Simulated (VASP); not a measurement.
G0W0@PBE gap of BeO (wurtzite) on a 4×4×2 Γ-centred mesh, against NBANDS, at ENCUTGW = 200 and NOMEGA = 64; VASP with its GW potentials, 500 eV. The gap is the smallest on this mesh. Fit it as a straight line in 1/NBANDS.

```json
[
 {"NBANDS": "192", "gap (eV)": "10.526"},
 {"NBANDS": "288", "gap (eV)": "10.548"},
 {"NBANDS": "448", "gap (eV)": "10.551"},
 {"NBANDS": "640", "gap (eV)": "10.549"}
]
```

Fit the rows as the text says and predict the value at 712.

The intercept is 10.564 eV. The line misses the rows by up to 0.007 and gives 10.555 at 712. The run gave 10.548, -0.007 from the line. At this ENCUTGW the gap is flat at 10.548–10.551 eV from 288 bands on. The line's slope comes almost wholly from the 192 row, so the intercept overshoots and is not the limit in NBANDS.

Left out are failed runs, those that VASP or the mesh makes unfit, and the lowest settings.

The compound is BeO in the wurtzite structure. The cell was not relaxed at this level.
